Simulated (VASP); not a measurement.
Level of theory: PBEsol GGA, VASP's PBE PAW potentials (set 64) (plane waves; VASP).

A VASP calculation is set up with these files.

POSCAR:
```
AlN
1.0
  1.5568194691  -2.6964904130   0.0000000000
  1.5568194691   2.6964904130   0.0000000000
  0.0000000000   0.0000000000   4.9836395730
Al N
2 2
Direct
  0.6666670000   0.3333330000   0.5000300776
  0.3333330000   0.6666670000   0.0000300776
  0.6666670000   0.3333330000   0.8819699224
  0.3333330000   0.6666670000   0.3819699224
```

**KPOINTS**
```
Regular mesh
0
G
12 12 7
0 0 0
```

INCAR:
```
# general
SYSTEM =AlN
PREC   =Accurate
ENCUT  =520   # plane-wave cut-off (eV)
LREAL  =F   # projection in real space or not
LASPH  =T
NBANDS =36

# electronic loop
EDIFF  =1E-7
NELM   =100
ALGO   =Normal   # blocked Davidson

# smearing
ISMEAR =0
SIGMA  =0.01   # width (eV)

# functional
GGA    =PS   # PBEsol

# output
LWAVE  =F
LCHARG =F
NEDOS  =1001

# other
LOPTICS=T
CSHIFT =0.1
```

POTCAR, in this order: Al N (PBE.64 set). Program: vasp_std.

What VASP printed:

File OUTCAR:
```
 ion  position               nearest neighbor table
   1  0.667  0.333  0.500-   4 1.89   4 1.89   4 1.89   3 1.90   2 3.07   2 3.07   2 3.07   2 3.07
                             2 3.07   2 3.07
   2  0.333  0.667  0.000-   3 1.89   3 1.89   3 1.89   4 1.90   1 3.07   1 3.07   1 3.07   1 3.07
                             1 3.07   1 3.07
   3  0.667  0.333  0.882-   2 1.89   2 1.89   2 1.89   1 1.90
   4  0.333  0.667  0.382-   1 1.89   1 1.89   1 1.89   2 1.90
  LATTYP: Found a hexagonal cell.
 ALAT       =     3.1136389333
 C/A-ratio  =     1.6005836514
 Subroutine PRICEL returns:
 Original cell was already a primitive cell.
 Subroutine GETGRP returns: Found 12 space group operations
The static configuration has the point symmetry C_3v.
 The point group associated with its full space group is C_6v.
The dynamic configuration has the point symmetry C_3v.
 Subroutine INISYM returns: Found 12 space group operations
 Subroutine IBZKPT returns following result:
 Found     76 irreducible k-points:

 Following reciprocal coordinates:
            Coordinates               Weight
  0.000000  0.000000  0.000000      1.000000
  0.083333 -0.000000  0.000000      6.000000
  0.166667  0.000000  0.000000      6.000000
  0.250000  0.000000  0.000000      6.000000
  0.333333  0.000000  0.000000      6.000000
  0.416667  0.000000  0.000000      6.000000
  0.500000  0.000000  0.000000      3.000000
  0.083333  0.083333  0.000000      6.000000
  0.166667  0.083333  0.000000     12.000000
  0.250000  0.083333  0.000000     12.000000
  0.333333  0.083333  0.000000     12.000000
  0.416667  0.083333  0.000000     12.000000
  0.166667  0.166667  0.000000      6.000000
  0.250000  0.166667  0.000000     12.000000
  0.333333  0.166667  0.000000     12.000000
  0.416667  0.166667  0.000000      6.000000
  0.250000  0.250000  0.000000      6.000000
  0.333333  0.250000  0.000000     12.000000
...
```

File OSZICAR:
```
       N       E                     dE             d eps       ncg     rms          rms(c)
DAV:   1     0.380337779145E+02    0.38034E+02   -0.60425E+03  5472   0.398E+02
DAV:   2    -0.334172951256E+02   -0.71451E+02   -0.67461E+02  6700   0.120E+02
DAV:   3    -0.357426507309E+02   -0.23254E+01   -0.23042E+01  6700   0.188E+01
DAV:   4    -0.357584497811E+02   -0.15799E-01   -0.15796E-01  6564   0.161E+00
DAV:   5    -0.357586608481E+02   -0.21107E-03   -0.21106E-03  6600   0.191E-01    0.117E+01
DAV:   6    -0.313623941130E+02    0.43963E+01   -0.13332E+00  6464   0.993E+00    0.374E+00
DAV:   7    -0.313514173322E+02    0.10977E-01   -0.58363E-01  6524   0.319E+00    0.301E+00
DAV:   8    -0.313208045579E+02    0.30613E-01   -0.59785E-02  6132   0.117E+00    0.116E+00
DAV:   9    -0.313123661993E+02    0.84384E-02   -0.37172E-03  6344   0.469E-01    0.386E-01
DAV:  10    -0.313124012095E+02   -0.35010E-04   -0.17970E-03  6432   0.167E-01    0.276E-02
DAV:  11    -0.313124181407E+02   -0.16931E-04   -0.11529E-05  6696   0.148E-02    0.309E-02
DAV:  12    -0.313124181196E+02    0.21073E-07   -0.58258E-07  6408   0.358E-03
   1 F= -.31312418E+02 E0= -.31312418E+02  d E =-.122000E-16
 imaginary and real dielectric function
```

OUTCAR:
```
------------------------ aborting loop because EDIFF is reached ----------------------------------------
  FORCE on cell =-STRESS in cart. coord.  units (eV):
  Direction    XX          YY          ZZ          XY          YZ          ZX
  --------------------------------------------------------------------------------------
  Total       -0.0129586     -0.0129586     -0.0094256      0.0000000      0.0000000      0.0000000
  in kB       -0.4961992     -0.4961992     -0.3609142      0.0000000      0.0000000      0.0000000
  external PRESSURE =      -0.4511042 kB  Pullay stress =       0.0000000 kB
  volume of cell :       41.84
      direct lattice vectors                 reciprocal lattice vectors
     1.556819469 -2.696490413  0.000000000     0.321167618 -0.185426211  0.000000000
     1.556819469  2.696490413  0.000000000     0.321167618  0.185426211  0.000000000
     0.000000000  0.000000000  4.983639573     0.000000000  0.000000000  0.200656565
  FREE ENERGIE OF THE ION-ELECTRON SYSTEM (eV)
  ---------------------------------------------------
  free  energy   TOTEN  =       -31.3124181196 eV

  energy  without entropy=      -31.3124181196  energy(sigma->0) =      -31.31241812

 plasma frequency squared (from intraband transitions) (eV^2)
  --------------------------------------------------------------------------------------
       0.000      -0.000      -0.000
      -0.000       0.000       0.000
       0.000       0.000       0.000

 plasma frequency squared (from interband transitions, int dw w eps(2)(w)) (eV^2)
  --------------------------------------------------------------------------------------
     421.230       0.000       0.000       0.000       0.000      -0.000
       0.000      -0.000     421.230       0.000       0.000      -0.000
       0.000       0.000       0.000       0.000     419.278       0.000
```
(Selected blocks of OUTCAR.)

File OUTCAR:
```
 val. band max:        6.0507472853   @ k =   0.0000   0.0000   0.0000

 cond. band min:      10.1631755722   @ k =   0.0000   0.0000   0.0000


 Fermi energy:         6.1025660400

 k-point     1 :       0.0000    0.0000    0.0000
  band No.  band energies     occupation
      1      -9.1105      2.00000
      2      -6.9308      2.00000
      3       0.0005      2.00000
      4       5.1740      2.00000
      5       5.1740      2.00000
      6       5.8280      2.00000
      7       5.8280      2.00000
      8       6.0507      2.00000
      9      10.1632      0.00000
     10      12.5986      0.00000
     11      16.5429      0.00000
     12      17.0704      0.00000
     13      17.0704      0.00000
     14      19.0439      0.00000
     15      19.0723      0.00000
     16      19.0723      0.00000
     17      20.4145      0.00000
     18      20.4145      0.00000
     19      20.6236      0.00000
     20      23.2026      0.00000
     21      23.2027      0.00000
     22      25.2567      0.00000
     23      28.3133      0.00000
     24      28.6767      0.00000
     25      28.6768      0.00000
     26      29.9917      0.00000
     27      32.9690      0.00000
     28      32.9690      0.00000
     29      35.4224      0.00000
     30      37.2739      0.00000
     31      37.2740      0.00000
     32      37.3297      0.00000
     33      40.2099      0.00000
     34      40.2099      0.00000
     35      42.4184      0.00000
     36      42.4184      0.00000

 k-point     2 :       0.0833   -0.0000    0.0000
  band No.  band energies     occupation
      1      -9.0211      2.00000
      2      -6.8799      2.00000
      3       0.1065      2.00000
      4       4.7565      2.00000
      5       5.0556      2.00000
      6       5.4107      2.00000
      7       5.8156      2.00000
      8       6.0122      2.00000
      9      10.5848      0.00000
     10      12.9684      0.00000
     11      16.1721      0.00000
     12      16.4539      0.00000
...
```

The compound is AlN in the wurtzite structure. It was relaxed first.
